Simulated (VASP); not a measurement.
Calculation: PBE GGA, VASP's PBE PAW potentials (set 64) (plane waves; VASP).

The input files of a VASP run:

**KPOINTS**
```
kpoints
0
G
  6 6 6
0 0 0
```

**INCAR**
```
ALGO=Normal
EDIFF=1E-6
ENCUT=300
GGA=PE
ISIF=2
ISMEAR=-1
ISPIN=2
LASPH=T
LCHARG=F
LMAXMIX=4
LORBIT=11
LREAL=F
LWAVE=F
NELM=100
PREC=Accurate
SIGMA=0.1
SYSTEM=FeNi3
```

POSCAR:
```
FeNi3
1
    3.4402120000     0.0000000000     0.0000000000
    0.0000000000     3.4402120000     0.0000000000
    0.0000000000     0.0000000000     3.4402120000
Fe Ni
1 3
Direct
  0.0000000000   0.0000000000   0.0000000000
  0.0000000000   0.5000000000   0.5000000000
  0.5000000000   0.0000000000   0.5000000000
  0.5000000000   0.5000000000   0.0000000000
```

POTCAR, in this order: Fe Ni (PBE.64 set). Program: vasp_std. The INCAR's line for the spin-polarised start is left out here.

Output of the run:

### OSZICAR
```
       N       E                     dE             d eps       ncg     rms          rms(c)
DAV:   1     0.178141814330E+03    0.17814E+03   -0.12300E+04  2424   0.130E+03
DAV:   2    -0.197734117580E+02   -0.19792E+03   -0.18617E+03  2244   0.275E+02
DAV:   3    -0.278900726667E+02   -0.81167E+01   -0.78656E+01  2352   0.765E+01
DAV:   4    -0.279788920123E+02   -0.88819E-01   -0.88785E-01  2616   0.803E+00
DAV:   5    -0.279812674110E+02   -0.23754E-02   -0.23753E-02  2556   0.114E+00    0.246E+01
DAV:   6    -0.254795797219E+02    0.25017E+01   -0.24856E+01  2412   0.743E+01    0.117E+01
DAV:   7    -0.254055221391E+02    0.74058E-01   -0.48855E+00  2548   0.396E+01    0.134E+01
DAV:   8    -0.249721638048E+02    0.43336E+00   -0.25819E+00  2468   0.339E+01    0.680E+00
DAV:   9    -0.248865024662E+02    0.85661E-01   -0.16402E-01  3160   0.810E+00    0.266E+00
DAV:  10    -0.248610460631E+02    0.25456E-01   -0.36138E-02  3488   0.325E+00    0.712E-01
DAV:  11    -0.248595583037E+02    0.14878E-02   -0.53872E-03  2728   0.765E-01    0.295E-01
DAV:  12    -0.248593157374E+02    0.24257E-03   -0.65382E-04  2788   0.592E-01    0.691E-02
DAV:  13    -0.248593272326E+02   -0.11495E-04   -0.21378E-04  3388   0.199E-01    0.526E-02
DAV:  14    -0.248593187441E+02    0.84885E-05   -0.31848E-05  2500   0.111E-01    0.134E-02
DAV:  15    -0.248593180134E+02    0.73068E-06   -0.28166E-06  2100   0.160E-02
   1 F= -.24859318E+02 E0= -.24811160E+02  d E =-.963152E-01  mag=     4.7688
```

**OUTCAR**
```
------------------------ aborting loop because EDIFF is reached ----------------------------------------
  FORCE on cell =-STRESS in cart. coord.  units (eV):
  Direction    XX          YY          ZZ          XY          YZ          ZX
  --------------------------------------------------------------------------------------
  Total        5.3974996      5.3974996      5.3974996      0.0000000      0.0000000     -0.0000000
  in kB      212.3966111    212.3966111    212.3966111      0.0000000      0.0000000     -0.0000000
  external PRESSURE =     212.3966111 kB  Pullay stress =       0.0000000 kB
  volume of cell :       40.72
      direct lattice vectors                 reciprocal lattice vectors
     3.440212000  0.000000000  0.000000000     0.290679760  0.000000000  0.000000000
     0.000000000  3.440212000  0.000000000     0.000000000  0.290679760  0.000000000
     0.000000000  0.000000000  3.440212000     0.000000000  0.000000000  0.290679760
 POSITION                                       TOTAL-FORCE (eV/Angst)
 -----------------------------------------------------------------------------------
      0.00000      0.00000      0.00000         0.000000      0.000000      0.000000
      0.00000      1.72011      1.72011         0.000000      0.000000      0.000000
      1.72011      0.00000      1.72011         0.000000      0.000000      0.000000
      1.72011      1.72011      0.00000         0.000000      0.000000      0.000000
 -----------------------------------------------------------------------------------
    total drift:                               -0.000000      0.000000     -0.000000
  FREE ENERGIE OF THE ION-ELECTRON SYSTEM (eV)
  ---------------------------------------------------
  free  energy   TOTEN  =       -24.8593180134 eV

  energy  without entropy=      -24.7630027818  energy(sigma->0) =      -24.81116040

 total charge

# of ion       s       p       d       tot
------------------------------------------
    1        0.512   0.582   6.188   7.282
    2        0.546   0.598   8.354   9.497
    3        0.546   0.598   8.354   9.497
    4        0.546   0.598   8.354   9.497
--------------------------------------------------
tot          2.150   2.374  31.249  35.773

 magnetization (x)

# of ion       s       p       d       tot
------------------------------------------
    1        0.011   0.002   2.793   2.806
    2       -0.014  -0.044   0.708   0.650
    3       -0.014  -0.044   0.708   0.650
    4       -0.014  -0.044   0.708   0.650
--------------------------------------------------
tot         -0.031  -0.129   4.917   4.757
```
(Selected blocks of OUTCAR.)

At this cut-off the stress carries a Pulay error, which pulls relaxed volumes low. The run has a spin-polarised start.

The structure comes from a computed database's FeNi3 entry; how it stands against other phases isn't given here. The cell was not relaxed at this level. It was compressed on purpose before the run: the lattice constant was scaled by 0.98 from 3.510 Å, which lowers the volume by 5.9 % and adds to the pressure. The k-mesh is coarse (spacing up to 0.30 per Å, 2π included), so the numbers may not be converged in it.
